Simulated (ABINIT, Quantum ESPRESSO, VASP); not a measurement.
LaPb3 (Pm-3m, 4 atoms in the cell) computed with different codes at matched settings

Self-consistent single point, at a second geometry (lattice scaled by 0.98). First geometry:

```
CELL_PARAMETERS angstrom
      4.92952     0.00000     0.00000
      0.00000     4.92952     0.00000
      0.00000     0.00000     4.92952
ATOMIC_POSITIONS crystal
  La 0.00000 0.00000 0.00000
  Pb 0.00000 0.50000 0.50000
  Pb 0.50000 0.00000 0.50000
  Pb 0.50000 0.50000 0.00000
```

Shared settings, as Quantum ESPRESSO writes them: occupations = smearing; smearing = gaussian; degauss = 0.0099958 Ry; K_POINTS = automatic 7 7 7 0 0 0. Potentials and cutoffs stand in the table.

```csv
code,model,ΔF from the first geometry (meV/atom),pressure (GPa),cutoff
Quantum ESPRESSO,"LDA (PZ), GBRV 1.5 ultrasoft (LDA) pseudopotentials",-19.1,-0.08,40 Ry
VASP,"LDA (PZ), VASP's LDA PAW potentials (set 64)",-17.5,-0.48,300 eV
ABINIT,"LDA (PW92), PAW (JTH v2.0 LDA PAW)",-17.2,-0.23,26 Ha
```

For VASP the energy change implies a higher mean pressure than the pressures printed at the two geometries do (by roughly 0.5 GPa), and for ABINIT too, by less: a sign of finite-basis (Pulay) stress.

Spin-orbit coupling is off in all three runs.

The spread over the programs that give each value: ΔF from the first geometry within 1.9 meV/atom; pressure within 0.40 GPa.

The same LDA comes in different parametrisations, which differ slightly.

VASP's run is marked for a possible Pulay error in its stress at this cutoff; no cutoff test was made.

The starting cell comes from a database of computed structures (which also holds hypothetical and non-ambient phases and stackings), without a prior relaxation at this level. Its lattice was rescaled by a random factor within 2.5 % of one. For this run, on top of that: lattice scaled by 0.98.

Left out of this page: unnamed code, GPAW, CP2K, Elk and FLEUR (not drawn, or without a comparable value).
